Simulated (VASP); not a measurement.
All values below come from PBEsol GGA + U (Dudarev), VASP's PBE PAW potentials (set 64) (plane waves; VASP 6.6.1).

A VASP calculation is set up with these files.

POSCAR:
```
ZnSnO3
1
    2.7257430000     1.5737090000     4.8306230000
   -2.7257430000     1.5737090000     4.8306230000
    0.0000000000    -3.1474180000     4.8306230000
Zn Sn O
2 2 6
Direct
  0.2840700000   0.2840700000   0.2840700000
  0.7840700000   0.7840700000   0.7840700000
  0.0018400000   0.0018400000   0.0018400000
  0.5018400000   0.5018400000   0.5018400000
  0.8927700000   0.2128100000   0.6071000000
  0.6071000000   0.8927700000   0.2128100000
  0.2128100000   0.6071000000   0.8927700000
  0.1071000000   0.7128100000   0.3927700000
  0.7128100000   0.3927700000   0.1071000000
  0.3927700000   0.1071000000   0.7128100000
```

INCAR:
```
# general
SYSTEM   = ZnSnO3
PREC     = Accurate
ENCUT    = 400
LREAL    = .FALSE.   # projection in real space or not
LASPH    = .TRUE.

# electronic loop
EDIFF    = 1E-6   # SCF stop (eV)
NELM     = 100   # most electronic steps
ALGO     = Normal
LMAXMIX  = 4

# smearing
ISMEAR   = 0
SIGMA    = 0.01

# functional
GGA      = PS   # PBEsol

# DFT+U
LDAU     = .TRUE.
LDAUTYPE = 2   # Dudarev
LDAUL    = 2 -1 -1
LDAUU    = 6.0 0 0
LDAUJ    = 0 0 0

# ions
ISIF     = 2   # forces and stress, cell fixed

# output
LWAVE    = .FALSE.
LCHARG   = .FALSE.
```

### KPOINTS
```
kpoints
0
gamma
 6 6 6
0.5 0.5 0.5
```

POTCAR, in this order: Zn Sn_d O (PBE.64 set). Program: vasp_std.

Output

OSZICAR:
```
       N       E                     dE             d eps       ncg     rms          rms(c)
DAV:   1     0.107000481208E+04    0.10700E+04   -0.35969E+04  2996   0.218E+03
DAV:   2     0.139842232562E+03   -0.93016E+03   -0.89983E+03  3080   0.613E+02
DAV:   3    -0.516333205864E+02   -0.19148E+03   -0.18732E+03  3140   0.237E+02
DAV:   4    -0.650551993062E+02   -0.13422E+02   -0.13270E+02  3568   0.688E+01
DAV:   5    -0.654255085734E+02   -0.37031E+00   -0.36911E+00  3400   0.122E+01    0.184E+01
DAV:   6    -0.576025723129E+02    0.78229E+01   -0.27502E+01  5408   0.982E+01    0.100E+01
DAV:   7    -0.581391923314E+02   -0.53662E+00   -0.72898E+00  3152   0.141E+01    0.611E+00
DAV:   8    -0.580871802634E+02    0.52012E-01   -0.15579E+00  4120   0.798E+00    0.258E+00
DAV:   9    -0.580083787786E+02    0.78801E-01   -0.19480E-01  4312   0.417E+00    0.768E-01
DAV:  10    -0.580022415194E+02    0.61373E-02   -0.60383E-02  3816   0.135E+00    0.173E-01
DAV:  11    -0.580025272727E+02   -0.28575E-03   -0.37012E-03  3824   0.458E-01    0.895E-02
DAV:  12    -0.580025744574E+02   -0.47185E-04   -0.58068E-04  3380   0.301E-01    0.339E-02
DAV:  13    -0.580025864614E+02   -0.12004E-04   -0.76475E-05  3944   0.648E-02    0.315E-02
DAV:  14    -0.580025771342E+02    0.93271E-05   -0.66760E-05  3740   0.567E-02    0.166E-02
DAV:  15    -0.580025760313E+02    0.11030E-05   -0.96691E-06  3588   0.416E-02    0.641E-03
DAV:  16    -0.580025759052E+02    0.12608E-06   -0.99316E-07  1784   0.897E-03
   1 F= -.58002576E+02 E0= -.58002576E+02  d E =-.103273E-54
```

File OUTCAR:
```
------------------------ aborting loop because EDIFF is reached ----------------------------------------
  FORCE on cell =-STRESS in cart. coord.  units (eV):
  Direction    XX          YY          ZZ          XY          YZ          ZX
  --------------------------------------------------------------------------------------
  Total      -18.0652633    -18.0652758    -15.7367250     -0.0000000      0.0000000      0.0000000
  in kB     -232.8043811   -232.8045424   -202.7968515     -0.0000000      0.0000000      0.0000000
  external PRESSURE =    -222.8019250 kB  Pullay stress =       0.0000000 kB
  volume of cell :      124.33
      direct lattice vectors                 reciprocal lattice vectors
     2.725743000  1.573709000  4.830623000     0.183436223  0.105906916  0.069004212
    -2.725743000  1.573709000  4.830623000    -0.183436223  0.105906916  0.069004212
     0.000000000 -3.147418000  4.830623000     0.000000000 -0.211813832  0.069004212
  FREE ENERGIE OF THE ION-ELECTRON SYSTEM (eV)
  ---------------------------------------------------
  free  energy   TOTEN  =       -58.0025759052 eV

  energy  without entropy=      -58.0025759052  energy(sigma->0) =      -58.00257591
```
(Selected blocks of OUTCAR.)

At this cut-off the stress carries a Pulay error, which pulls relaxed volumes low.

The structure comes from a computed database's ZnSnO3 entry; how it stands against other phases isn't given here. The cell was not relaxed at this level. The run is one of a series of settings (LDAU = .TRUE., LDAUJ = 0 0 0, LDAUL = 2 -1 -1, LDAUTYPE = 2, LDAUU = 6.0 0 0 against the base run), some of them coarse on purpose.
